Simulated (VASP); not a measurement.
These are PBE GGA with D3 dispersion (Becke-Johnson damping), VASP's PBE PAW potentials (set 64) (plane waves; VASP 6.6.1) values and carry that method's errors.

VASP ran on this input.

POSCAR:
```
C on Sc
1
    6.5085480000     0.0000000000     0.0000000000
   -3.2542740000     5.6365680000     0.0000000000
    0.0000000000     0.0000000000    23.1700000000
Sc C
12 14
Direct
  0.1670734499   0.3337093363   0.3343480868
  0.1616022600   0.3253911477   0.5562138620
  0.3346677303   0.1665047229   0.4437602136
  0.1683571403   0.8324049053   0.3328684817
  0.1655935972   0.8215393523   0.5589319913
  0.3329641773   0.6689558178   0.4410480823
  0.6648820159   0.3322780270   0.3320415392
  0.6519562171   0.3364487958   0.5689195783
  0.8317221166   0.1637995066   0.4435273801
  0.6662654883   0.8349135358   0.3329823235
  0.6876526989   0.8501218411   0.5588034725
  0.8338771815   0.6674508822   0.4455955042
  0.4562703056   0.1577754961   0.6678353777
  0.4120217492   0.3522801705   0.6654513852
  0.6058923322   0.5912914526   0.6677625145
  0.5585145644   0.7804890110   0.6744999541
  0.7460072692   0.0180427498   0.6695338096
  0.6946097864   0.2055761606   0.6723816230
  0.8861077185   0.4413454592   0.6691387247
  0.8426569945   0.6342911306   0.6679503747
  0.0337820681   0.8711494524   0.6710463795
  0.9861924714   0.0636283526   0.6624732527
  0.1743422818   0.3020956266   0.6736083109
  0.1254632665   0.4894060282   0.6675351399
  0.3198543632   0.7293885599   0.6653452995
  0.2694497558   0.9186094789   0.6737093386
```

KPOINTS:
```
Automatic
0
Gamma
4 4 1
```

### INCAR
```
SYSTEM = C on Sc
PREC = Normal
ENCUT = 450
EDIFF = 1E-6
NELM = 100
ALGO = Normal
LREAL = Auto
LASPH = .TRUE.
ISMEAR = 1
SIGMA = 0.1
GGA = PE
IVDW = 12
LMAXMIX = 4
LWAVE = .FALSE.
LCHARG = .FALSE.
NELMIN = 4
LDIPOL = .TRUE.
IDIPOL = 3
DIPOL = 0.5 0.5 0.5
SYMPREC = 1E-4
LVHAR = .TRUE.
LORBIT = 11
```

POTCAR, in this order: Sc_sv C (PBE.64 set). Program: vasp_std. Read from the step before: WAVECAR.

Output

File OSZICAR:
```
       N       E                     dE             d eps       ncg     rms          rms(c)
DAV:   1    -0.199734413426E+03   -0.19973E+03   -0.18959E-02  3544   0.399E-01    0.361E-01
DAV:   2    -0.200144529134E+03   -0.41012E+00   -0.13930E+00  3352   0.376E+00    0.309E+00
DAV:   3    -0.199724505056E+03    0.42002E+00   -0.15685E+00  3504   0.288E+00    0.158E-01
DAV:   4    -0.199727898115E+03   -0.33931E-02   -0.34073E-02  3328   0.485E-01    0.384E-02
DAV:   5    -0.199728054092E+03   -0.15598E-03   -0.18973E-03  3256   0.131E-01    0.280E-02
DAV:   6    -0.199728052546E+03    0.15464E-05   -0.24298E-04  3040   0.586E-02    0.168E-02
DAV:   7    -0.199728049724E+03    0.28216E-05   -0.45488E-05  2568   0.284E-02    0.110E-02
DAV:   8    -0.199728050065E+03   -0.34029E-06   -0.14938E-05  2264   0.150E-02    0.788E-03
DAV:   9    -0.199728049099E+03    0.96600E-06   -0.11643E-05  2368   0.129E-02    0.476E-03
DAV:  10    -0.199728048940E+03    0.15902E-06   -0.18357E-06  1784   0.778E-03
   1 F= -.20517869E+03 E0= -.20517694E+03  d E =-.523331E-02
```

OUTCAR:
```
------------------------ aborting loop because EDIFF is reached ----------------------------------------
 Edisp (eV)   -5.45064
  FORCE on cell =-STRESS in cart. coord.  units (eV):
  Direction    XX          YY          ZZ          XY          YZ          ZX
  --------------------------------------------------------------------------------------
  Total       6.99243     7.21424   -18.26712     0.13595    -0.38738     0.21930
  in kB      13.17995    13.59803   -34.43148     0.25624    -0.73018     0.41336
  external pressure =       -2.55 kB  Pullay stress =        0.00 kB
  volume of cell :      850.01
      direct lattice vectors                 reciprocal lattice vectors
     6.508548000  0.000000000  0.000000000     0.153644100  0.088706461  0.000000000
    -3.254274000  5.636568000  0.000000000     0.000000000  0.177412922  0.000000000
     0.000000000  0.000000000 23.170000000     0.000000000  0.000000000  0.043159258
 POSITION                                       TOTAL-FORCE (eV/Angst)
 -----------------------------------------------------------------------------------
      0.00142      1.88098      7.74685        -0.004718     -0.050919      0.150196
     -0.00712      1.83409     12.88748         0.093932      0.170883      0.758148
      1.63635      0.93852     10.28192        -0.060752     -0.068028      0.312090
     -1.61311      4.69191      7.71256        -0.086255      0.048224      0.118659
     -1.59574      4.63066     12.95045        -0.149340      0.193757      0.720297
     -0.00985      3.77061     10.21908         0.129961     -0.070707      0.437728
      3.24609      1.87291      7.69340         0.027222      0.007448      0.104196
      3.14839      1.89642     13.18187         0.208490      0.223692      0.265847
      4.88025      0.92327     10.27653        -0.060019      0.138468      0.301329
      1.61938      4.70605      7.71520         0.071105     -0.000455      0.125351
      1.70909      4.79177     12.94748        -0.224596     -0.339055      0.773655
      3.25526      3.76213     10.32445        -0.007957     -0.037561      0.142399
      2.45621      0.88931     15.47375         0.567948      0.412682      0.392545
      1.53525      1.98565     15.41851         0.282524     -0.265271      0.493229
      2.01925      3.33285     15.47206        -0.053544     -0.418421     -0.085007
      1.09519      4.39928     15.62816         0.082041     -0.040825     -1.744313
      4.79671      0.10170     15.51310         0.352440     -0.617143     -0.077185
      3.85190      1.15874     15.57908         0.044332      0.250920     -0.837832
      4.33102      2.48767     15.50394         0.025099      0.188884     -0.277453
      3.42032      3.57523     15.47641        -0.156104     -0.006520     -0.278603
     -2.61509      4.91029     15.54814        -0.153418      0.284759     -0.858801
      6.21162      0.35865     15.34951        -0.286871     -0.017039      1.326226
      0.15161      1.70278     15.60750        -0.112528     -0.012927     -2.243839
     -0.77608      2.75857     15.46679         0.242888      0.141104      0.196150
     -0.29184      4.11125     15.41605        -0.519523      0.143240      1.192116
     -1.23568      5.17780     15.60985        -0.252355     -0.259191     -1.407127
 -----------------------------------------------------------------------------------
    total drift:                               -0.021703     -0.009023     -0.005812
  FREE ENERGIE OF THE ION-ELECTRON SYSTEM (eV)
  ---------------------------------------------------
  free  energy   TOTEN  =      -205.1786892371 eV

  energy  without entropy=     -205.1734559274  energy(sigma->0) =     -205.17694480

 total charge

# of ion       s       p       d       tot
------------------------------------------
    1        2.291   6.064   1.036   9.391
    2        2.254   6.086   1.033   9.373
    3        2.273   6.117   0.990   9.380
    4        2.289   6.065   1.027   9.382
    5        2.251   6.078   1.036   9.364
    6        2.277   6.119   1.003   9.399
    7        2.288   6.065   1.019   9.372
    8        2.226   6.083   1.087   9.396
    9        2.274   6.117   0.994   9.385
   10        2.289   6.065   1.028   9.383
   11        2.251   6.079   1.043   9.373
   12        2.270   6.115   0.986   9.371
   13        0.859   1.800   0.000   2.658
   14        0.858   1.789   0.000   2.647
   15        0.862   1.796   0.000   2.658
   16        0.865   1.800   0.000   2.665
   17        0.861   1.790   0.000   2.652
   18        0.864   1.811   0.000   2.675
   19        0.863   1.809   0.000   2.672
   20        0.865   1.801   0.000   2.666
   21        0.865   1.796   0.000   2.661
   22        0.851   1.762   0.000   2.613
   23        0.865   1.797   0.000   2.662
   24        0.863   1.789   0.000   2.652
   25        0.856   1.776   0.000   2.632
   26        0.864   1.802   0.000   2.666
--------------------------------------------------
tot         39.295  98.171  12.282 149.748
```
(Selected blocks of OUTCAR.)

This is a single-point run on a geometry that is not relaxed at this level: forces reach 2.2 eV/Å.  At this cut-off the stress carries a Pulay error, which pulls relaxed volumes low.

The cell is a graphene layer on a thin Sc slab, with the slab strained to share one in-plane lattice.
